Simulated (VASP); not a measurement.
VASP runs on MgCu4Sn (space group F-43m) share one base input (PBEsol GGA, plane waves, VASP's PBE PAW potentials (set 64)) and change the settings named in each case.

### KPOINTS
```
Regular mesh
0
gamma
  9 9 9
```

POSCAR:
```
MgCu4Sn
6.9007520
  0.0000000000   0.5000000000   0.5000000000
  0.5000000000   0.0000000000   0.5000000000
  0.5000000000   0.5000000000   0.0000000000
Mg Cu Sn
1 4 1
Cartesian
  0.7500000000   0.7500000000   0.7500000000
  0.3755000000   0.6245000000   0.6245000000
  0.6245000000   0.6245000000   0.3755000000
  0.6245000000   0.3755000000   0.6245000000
  0.3755000000   0.3755000000   0.3755000000
  0.0000000000   0.0000000000   0.0000000000
```

### INCAR
```
ALGO = Normal
EDIFF = 1E-6
ENCUT = 300
GGA = PS
ISIF = 2
ISMEAR = -1
LASPH = .TRUE.
LCHARG = .FALSE.
LMAXMIX = 4
LREAL = .FALSE.
LWAVE = .FALSE.
NELM = 100
PREC = Accurate
SIGMA = 0.1
SYSTEM = MgCu4Sn
```

POTCAR, in this order: Mg Cu Sn_d (PBE.64 set). Program: vasp_std.

| change | E(σ→0) (eV/atom) | pressure (GPa) | largest force (eV/Å) | −TS (eV) |
|---|---|---|---|---|
| base run | -4.0093 | 2.01 | 0.028 | -0.0379 |
| GGA removed, POTCAR Mg Cu Sn_d (LDA.64 set) | -4.3760 | ___ | ___ | ___ |
| GGA_COMPAT = .FALSE., LNONCOLLINEAR = .TRUE., LSORBIT = .TRUE., MAGMOM = 0.0 0.0 0.0 0.0 0.0 0.0 0.0 0.0 0.0 0.0 0.0 0.0 0.0 0.0 0.0 0.0 0.0 0.0, program vasp_ncl | -4.0217 | ___ | 0.028 | -0.0379 |
| KPOINTS 2×2×2 Γ-centred mesh | -3.8323 | 3.61 | 0.185 | -0.2098 |

Task: What belongs in the gaps?

Result: 
- GGA_COMPAT = .FALSE., LNONCOLLINEAR = .TRUE., LSORBIT = .TRUE., MAGMOM = 0.0 0.0 0.0 0.0 0.0 0.0 0.0 0.0 0.0 0.0 0.0 0.0 0.0 0.0 0.0 0.0 0.0 0.0, program vasp_ncl, pressure (GPa): 2.16
- GGA removed, POTCAR Mg Cu Sn_d (LDA.64 set), pressure (GPa): -3.02
- GGA removed, POTCAR Mg Cu Sn_d (LDA.64 set), largest force (eV/Å): 0.023
- GGA removed, POTCAR Mg Cu Sn_d (LDA.64 set), −TS (eV): -0.0378

Energies of different potentials or functionals have different zeros.  Unless said otherwise, spin-orbit coupling is left out, though it shifts the bands of the heavy elements here. At 300 eV the pressure can carry a Pulay error.

Left out are runs that ran out of time, are held back, or changed the cell or the kind of run, fixed moments of cells without a moment, rows past the twelfth, gaps on odd meshes, pressures of charged cells and columns that move by less than the noise.

The structure comes from a computed database's MgCu4Sn entry; how it stands against other phases isn't given here. The cell was not relaxed at this level, its lattice was scaled by up to 2.5 %.
